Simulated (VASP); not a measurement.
A run of VASP 6.6.1 is set up as follows.

The input INCAR:

```
SYSTEM = Al3InN4
PREC = Accurate ; ENCUT = 520
EDIFF = 1E-7 ; ISMEAR = 0
SIGMA = 0.02 ; LREAL = .False.
LASPH = .True. ; NELM = 60
ALGO = Fast ; ISIF = 2
LWAVE = .False. ; LCHARG = .False.
GGA = PS ; NBANDS = 31
KPAR = 2
```

KPOINTS

```
Automatic mesh
0
Gamma
  4 2 4
  0 0 0
```

File POSCAR:

```
Al3InN4                                 
1.0
   -3.2087473452      0.0000000000     -0.0000000000
   -0.0000000000      5.5708243203     -0.0198281907
    1.6043736677     -2.7670026927     -5.1917191264
  In              Al              N             
     1     3     4
Direct
     0.7480799490944017    0.4187335905179947    0.4961599181887876
     0.2514174639996113    0.9152122165491675    0.5028349479992230
     0.9938113169054803    0.3262566911893193    0.9876226138109675
     0.5045446525625715    0.8373768481690617    0.0090892851251319
     0.5442793705418610    0.2138798469119591    0.0885587410839184
     0.0623479705807848    0.7244535365558277    0.1246959611615511
     0.8104511316405753    0.1202152415636153    0.6209022632811008
     0.3250681346747225    0.6838720185430487    0.6501362693493095
```

KPOINTS_OPT

```
path GXLTWRX1ZGYSW,L1Y,Y1Z
10
line-mode
reciprocal
 0.0000000000  0.0000000000  0.0000000000  G
 0.5486100864  0.0000000000 -0.2743050432  X

 0.5486100864  0.0000000000 -0.2743050432  X
 0.5486100864 -0.3541697426 -0.0972201719  L

 0.5486100864 -0.3541697426 -0.0972201719  L
 0.5000000000 -0.5000000000  0.0000000000  T

 0.5000000000 -0.5000000000  0.0000000000  T
 0.5000000000 -0.5000000000 -0.2500000000  W

 0.5000000000 -0.5000000000 -0.2500000000  W
 0.5000000000  0.0000000000 -0.5000000000  R

 0.5000000000  0.0000000000 -0.5000000000  R
 0.4513899136  0.0000000000 -0.7256949568  X1

 0.4513899136  0.0000000000 -0.7256949568  X1
 0.0000000000  0.0000000000 -0.5000000000  Z

 0.0000000000  0.0000000000 -0.5000000000  Z
 0.0000000000  0.0000000000  0.0000000000  G

 0.0000000000  0.0000000000  0.0000000000  G
 0.0000000000 -0.6458302574  0.3229151287  Y

 0.0000000000 -0.6458302574  0.3229151287  Y
 0.0000000000 -0.5000000000  0.0000000000  S

 0.0000000000 -0.5000000000  0.0000000000  S
 0.5000000000 -0.5000000000 -0.2500000000  W

 0.4513899136 -0.6458302574  0.0972201719  L1
 0.0000000000 -0.6458302574  0.3229151287  Y

 0.0000000000 -0.3541697426 -0.3229151287  Y1
 0.0000000000  0.0000000000 -0.5000000000  Z
```

Potentials or basis: VASP PAW PBE potentials, release 64 (In_d, Al, N).

The run is started by

```console
$ cat potpaw_PBE.64/In_d/POTCAR potpaw_PBE.64/Al/POTCAR potpaw_PBE.64/N/POTCAR > POTCAR
$ mpirun -np 2 vasp_std > vasp.out
```

Problem. What does it give for the pressure?

Solution. 0.1 GPa.

Problem. Estimate the band gap on the k mesh.

Solution. 2.22 eV, direct.

Problem. Estimate the band gap along the path.

Solution. 2.22 eV, direct.

Levels at the corners of the path, in eV from the valence-band top:
| point | band 19 | band 20 | band 21 | band 22 | band 23 | band 24 |
| --- | --- | --- | --- | --- | --- | --- |
| Γ | -0.30 | -0.21 | 0.00 | 2.22 | 4.24 | 4.72 |
| X | -2.09 | -1.57 | -1.13 | 4.79 | 5.21 | 5.63 |
| X | -2.09 | -1.57 | -1.13 | 4.79 | 5.21 | 5.63 |
| L | -1.64 | -1.34 | -1.09 | 4.37 | 4.55 | 5.10 |
| L | -1.64 | -1.34 | -1.09 | 4.37 | 4.55 | 5.10 |
| T | -1.47 | -1.37 | -0.83 | 4.20 | 4.38 | 4.96 |
| T | -1.47 | -1.37 | -0.83 | 4.20 | 4.38 | 4.96 |
| W | -1.47 | -1.09 | -0.90 | 4.00 | 4.28 | 4.85 |
| W | -1.47 | -1.09 | -0.90 | 4.00 | 4.28 | 4.85 |
| R | -2.24 | -1.45 | -0.92 | 5.22 | 5.38 | 5.72 |
| R | -2.24 | -1.45 | -0.92 | 5.22 | 5.38 | 5.72 |
| X1 | -2.09 | -1.57 | -1.13 | 4.79 | 5.21 | 5.63 |
| X1 | -2.09 | -1.57 | -1.13 | 4.79 | 5.21 | 5.63 |
| Z | -0.98 | -0.43 | -0.02 | 4.20 | 4.73 | 5.10 |
| Z | -0.98 | -0.43 | -0.02 | 4.20 | 4.73 | 5.10 |
| Γ | -0.30 | -0.21 | 0.00 | 2.22 | 4.24 | 4.72 |
| Γ | -0.30 | -0.21 | 0.00 | 2.22 | 4.24 | 4.72 |
| Y | -1.16 | -1.01 | -0.21 | 4.48 | 5.32 | 5.65 |
| Y | -1.16 | -1.01 | -0.21 | 4.48 | 5.32 | 5.65 |
| S | -1.10 | -0.70 | -0.22 | 4.03 | 4.87 | 5.95 |
| S | -1.10 | -0.70 | -0.22 | 4.03 | 4.87 | 5.95 |
| W | -1.47 | -1.09 | -0.90 | 4.00 | 4.28 | 4.85 |
| L1 | -1.64 | -1.34 | -1.09 | 4.37 | 4.55 | 5.10 |
| Y | -1.16 | -1.01 | -0.21 | 4.48 | 5.32 | 5.65 |
| Y1 | -1.16 | -1.01 | -0.21 | 4.48 | 5.32 | 5.65 |
| Z | -0.98 | -0.43 | -0.02 | 4.20 | 4.73 | 5.10 |

Caveat: the k mesh is coarse (spacing up to 0.64 Å⁻¹), so the values aren't converged; the PAW data sets were made with another functional, which shifts forces and pressure a little; spin-orbit coupling is left out, which moves the levels of the heavy elements. PBEsol gaps usually lie below the measured ones, often by a third to a half.

The PBEsol band structure behind this (8 atoms in its input) took 69 s of wall time on 2 MPI ranks of Intel Xeon Platinum 8488C (Sapphire Rapids). The host was shared with other jobs.
